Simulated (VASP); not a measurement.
A convergence study with VASP on BN (hex): one setting is varied, all else stays as given below, so the limit is that of these other settings. ε∞ is the independent-particle value.

```yaml
crystal:
  lattice:
    - [1.25200, -2.16853, 0.00000]
    - [1.25200, 2.16853, 0.00000]
    - [0.00000, 0.00000, 6.66000]
  atoms:
    - { symbol: B, position: [0.33333, 0.66667, 0.25000] }
    - { symbol: B, position: [0.66667, 0.33333, 0.75000] }
    - { symbol: N, position: [0.66667, 0.33333, 0.25000] }
    - { symbol: N, position: [0.33333, 0.66667, 0.75000] }
```

Method: LDA (Ceperley-Alder, Perdew-Zunger), VASP's LDA PAW potentials (set 64) (plane waves; VASP 6.6.1). The tightest run used: 700 eV cut-off, 8×8×3 Γ-centred mesh, Gaussian smearing of 0.050 eV, potentials B N.

| setting | mean ε∞ | bands |
|---|---|---|
| NBANDS = 9 | 2.26 | 9 |
| NBANDS = 10 | 3.07 | 10 |
| NBANDS = 12 | 3.69 | 12 |

Problem. These are the cheaper rows. Estimate the results at NBANDS = 136, and how far the last row shown lies from them.

Solution. 
```tsv
quantity	tightest run	last row shown is off by
mean ε∞	4.36	-0.67
```

The compound is BN in the hex structure. The cell was not relaxed at this level.
